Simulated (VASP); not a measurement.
Computed with PBE GGA, VASP's PBE PAW potentials (set 64) (plane waves; VASP).

Input for VASP

**KPOINTS**
```
Automatic mesh
0
Gamma
10 10 10
0 0 0
```

### POSCAR
```
MgO
1
    0.0000000000     2.1050000000     2.1050000000
    2.1050000000     0.0000000000     2.1050000000
    2.1050000000     2.1050000000     0.0000000000
Mg O
1 1
Direct
  0.0000000000   0.0000000000   0.0000000000
  0.5000000000   0.5000000000   0.5000000000
```

### INCAR
```
# general
SYSTEM = MgO
PREC   = Accurate
ENCUT  = 520
LREAL  = .FALSE.
LASPH  = .TRUE.

# electronic loop
EDIFF  = 1E-6
NELM   = 100
ALGO   = Normal
IMIX   = 1
AMIX   = 0.05
BMIX   = 0.0001

# smearing
ISMEAR = 0
SIGMA  = 0.05

# functional
GGA    = PE

# ions
ISIF   = 2

# output
LWAVE  = .FALSE.
LCHARG = .FALSE.
```

POTCAR, in this order: Mg O (PBE.64 set). Program: vasp_std.

Output

**OUTCAR**
```
 ion  position               nearest neighbor table
   1  0.000  0.000  0.000-   2 2.10   2 2.10   2 2.10   2 2.10   2 2.10   2 2.10
   2  0.500  0.500  0.500-   1 2.10   1 2.10   1 2.10   1 2.10   1 2.10   1 2.10
  LATTYP: Found a face centered cubic cell.
 ALAT       =     4.2100000000
 Subroutine PRICEL returns:
 Original cell was already a primitive cell.
 Subroutine GETGRP returns: Found 48 space group operations
The static configuration has the point symmetry O_h .
The dynamic configuration has the point symmetry O_h .
 Subroutine INISYM returns: Found 48 space group operations
 Subroutine IBZKPT returns following result:
 Found     47 irreducible k-points:

 Following reciprocal coordinates:
            Coordinates               Weight
  0.000000  0.000000  0.000000      1.000000
  0.100000  0.000000  0.000000      8.000000
  0.200000  0.000000  0.000000      8.000000
  0.300000  0.000000  0.000000      8.000000
  0.400000  0.000000  0.000000      8.000000
  0.500000  0.000000  0.000000      4.000000
  0.100000  0.100000  0.000000      6.000000
  0.200000  0.100000  0.000000     24.000000
  0.300000  0.100000  0.000000     24.000000
  0.400000  0.100000  0.000000     24.000000
  0.500000  0.100000  0.000000     24.000000
 -0.400000  0.100000  0.000000     24.000000
 -0.300000  0.100000  0.000000     24.000000
 -0.200000  0.100000  0.000000     24.000000
 -0.100000  0.100000  0.000000     12.000000
  0.200000  0.200000  0.000000      6.000000
  0.300000  0.200000  0.000000     24.000000
  0.400000  0.200000  0.000000     24.000000
  0.500000  0.200000  0.000000     24.000000
 -0.400000  0.200000  0.000000     24.000000
 -0.300000  0.200000  0.000000     24.000000
 -0.200000  0.200000  0.000000     12.000000
  0.300000  0.300000  0.000000      6.000000
  0.400000  0.300000  0.000000     24.000000
...
```

### OSZICAR
```
       N       E                     dE             d eps       ncg     rms          rms(c)
DAV:   1     0.117043588661E+02    0.11704E+02   -0.47855E+03   880   0.880E+02
DAV:   2    -0.131021466123E+02   -0.24807E+02   -0.23967E+02   864   0.139E+02
DAV:   3    -0.134649045829E+02   -0.36276E+00   -0.36276E+00  1024   0.185E+01
DAV:   4    -0.134654612214E+02   -0.55664E-03   -0.55664E-03   952   0.629E-01
DAV:   5    -0.134654615826E+02   -0.36118E-06   -0.36118E-06  1040   0.132E-02    0.722E+00
DAV:   6    -0.130588400599E+02    0.40662E+00   -0.19137E-01   752   0.311E+00    0.618E+00
DAV:   7    -0.127575718097E+02    0.30127E+00   -0.14539E-01   752   0.273E+00    0.528E+00
DAV:   8    -0.125348653655E+02    0.22271E+00   -0.10680E-01   760   0.232E+00    0.453E+00
DAV:   9    -0.123704170467E+02    0.16445E+00   -0.79867E-02   752   0.200E+00    0.390E+00
DAV:  10    -0.122490887612E+02    0.12133E+00   -0.58555E-02   752   0.170E+00    0.338E+00
DAV:  11    -0.121596085285E+02    0.89480E-01   -0.43499E-02   776   0.146E+00    0.294E+00
DAV:  12    -0.120936156036E+02    0.65993E-01   -0.31749E-02   768   0.124E+00    0.258E+00
DAV:  13    -0.120449241080E+02    0.48691E-01   -0.23487E-02   776   0.106E+00    0.229E+00
DAV:  14    -0.120089705368E+02    0.35954E-01   -0.17105E-02   768   0.899E-01    0.205E+00
DAV:  15    -0.119823930849E+02    0.26577E-01   -0.12634E-02   792   0.772E-01    0.185E+00
DAV:  16    -0.119627175469E+02    0.19676E-01   -0.91799E-03   760   0.652E-01    0.169E+00
DAV:  17    -0.119481253192E+02    0.14592E-01   -0.67790E-03   792   0.561E-01    0.156E+00
DAV:  18    -0.119372796387E+02    0.10846E-01   -0.49187E-03   768   0.474E-01    0.145E+00
DAV:  19    -0.119291985125E+02    0.80811E-02   -0.36353E-03   784   0.408E-01    0.136E+00
DAV:  20    -0.119231602794E+02    0.60382E-02   -0.26374E-03   768   0.345E-01    0.128E+00
DAV:  21    -0.119186344268E+02    0.45259E-02   -0.19521E-03   784   0.298E-01    0.121E+00
DAV:  22    -0.119152306802E+02    0.34037E-02   -0.14181E-03   776   0.252E-01    0.115E+00
DAV:  23    -0.119126615730E+02    0.25691E-02   -0.10519E-03   784   0.219E-01    0.109E+00
DAV:  24    -0.119107152002E+02    0.19464E-02   -0.76663E-04   768   0.186E-01    0.104E+00
DAV:  25    -0.119092349588E+02    0.14802E-02   -0.57063E-04   784   0.163E-01    0.992E-01
DAV:  26    -0.119081050205E+02    0.11299E-02   -0.41834E-04   768   0.140E-01    0.947E-01
DAV:  27    -0.119072393730E+02    0.86565E-03   -0.31299E-04   808   0.123E-01    0.904E-01
DAV:  28    -0.119065740805E+02    0.66529E-03   -0.23162E-04   776   0.108E-01    0.863E-01
DAV:  29    -0.119060613733E+02    0.51271E-03   -0.17469E-04   800   0.960E-02    0.824E-01
DAV:  30    -0.119056654949E+02    0.39588E-03   -0.13107E-04   792   0.857E-02    0.786E-01
DAV:  31    -0.119053595149E+02    0.30598E-03   -0.10003E-04   808   0.776E-02    0.750E-01
DAV:  32    -0.119051230991E+02    0.23642E-03   -0.76456E-05   784   0.707E-02    0.716E-01
DAV:  33    -0.119049407851E+02    0.18231E-03   -0.59336E-05   816   0.651E-02    0.682E-01
DAV:  34    -0.119048007615E+02    0.14002E-03   -0.46346E-05   792   0.604E-02    0.650E-01
DAV:  35    -0.119046939523E+02    0.10681E-03   -0.36766E-05   824   0.563E-02    0.620E-01
DAV:  36    -0.119046133369E+02    0.80615E-04   -0.29427E-05   792   0.530E-02    0.590E-01
DAV:  37    -0.119045534521E+02    0.59885E-04   -0.23918E-05   800   0.499E-02    0.562E-01
DAV:  38    -0.119045100175E+02    0.43435E-04   -0.19649E-05   816   0.474E-02    0.534E-01
DAV:  39    -0.119044796573E+02    0.30360E-04   -0.16362E-05   776   0.450E-02    0.508E-01
DAV:  40    -0.119044596956E+02    0.19962E-04   -0.13783E-05   784   0.428E-02    0.483E-01
DAV:  41    -0.119044479956E+02    0.11700E-04   -0.11733E-05   792   0.409E-02    0.460E-01
DAV:  42    -0.119044428440E+02    0.51516E-05   -0.10094E-05   784   0.390E-02    0.437E-01
DAV:  43    -0.119044428601E+02   -0.16126E-07   -0.87582E-06   792   0.373E-02
   1 F= -.11904443E+02 E0= -.11904443E+02  d E =-.141244E-11
```

### OUTCAR
```
------------------------ aborting loop because EDIFF is reached ----------------------------------------
  FORCE on cell =-STRESS in cart. coord.  units (eV):
  Direction    XX          YY          ZZ          XY          YZ          ZX
  --------------------------------------------------------------------------------------
  Total        0.4732501      0.4732501      0.4732501     -0.0000000     -0.0000000      0.0000000
  in kB       40.6457388     40.6457388     40.6457388     -0.0000000     -0.0000000      0.0000000
  external PRESSURE =      40.6457388 kB  Pullay stress =       0.0000000 kB
  volume of cell :       18.65
      direct lattice vectors                 reciprocal lattice vectors
     0.000000000  2.105000000  2.105000000    -0.237529691  0.237529691  0.237529691
     2.105000000  0.000000000  2.105000000     0.237529691 -0.237529691  0.237529691
     2.105000000  2.105000000  0.000000000     0.237529691  0.237529691 -0.237529691
  FREE ENERGIE OF THE ION-ELECTRON SYSTEM (eV)
  ---------------------------------------------------
  free  energy   TOTEN  =       -11.9044428601 eV

  energy  without entropy=      -11.9044428601  energy(sigma->0) =      -11.90444286
```
(Selected blocks of OUTCAR.)

### OUTCAR
```
 val. band max:        3.1459513516   @ k =   0.0000   0.0000   0.0000

 cond. band min:       7.8727321765   @ k =   0.0000   0.0000   0.0000


 Fermi energy:         3.3575430510

 k-point     1 :       0.0000    0.0000    0.0000
  band No.  band energies     occupation
      1     -14.1324      2.00000
      2       3.1460      2.00000
      3       3.1460      2.00000
      4       3.1460      2.00000
      5       7.8727      0.00000
      6      18.9555      0.00000
      7      18.9555      0.00000
      8      18.9555      0.00000

 k-point     2 :       0.1000    0.0000    0.0000
  band No.  band energies     occupation
      1     -14.0265      2.00000
      2       2.4932      2.00000
      3       3.0783      2.00000
      4       3.0783      2.00000
      5       8.5022      0.00000
      6      17.6935      0.00000
      7      19.1961      0.00000
      8      19.1961      0.00000

 k-point     3 :       0.2000    0.0000    0.0000
  band No.  band energies     occupation
      1     -13.7352      2.00000
      2       1.1707      2.00000
      3       2.9070      2.00000
      4       2.9070      2.00000
      5       9.6988      0.00000
      6      16.1756      0.00000
      7      19.6836      0.00000
      8      19.6836      0.00000

 k-point     4 :       0.3000    0.0000    0.0000
  band No.  band energies     occupation
      1     -13.3423      2.00000
      2      -0.1521      2.00000
      3       2.7056      2.00000
      4       2.7056      2.00000
      5      10.6327      0.00000
      6      15.4907      0.00000
      7      19.8068      0.00000
      8      19.8068      0.00000

 k-point     5 :       0.4000    0.0000    0.0000
  band No.  band energies     occupation
      1     -12.9901      2.00000
      2      -1.1187      2.00000
      3       2.5501      2.00000
      4       2.5501      2.00000
      5      10.9857      0.00000
      6      15.5854      0.00000
      7      19.5955      0.00000
...
```

The compound is MgO in the rock salt structure. The cell was not relaxed at this level. The run is one of a series of settings (AMIX = 0.05, BMIX = 0.0001, IMIX = 1 against the base run), some of them coarse on purpose.
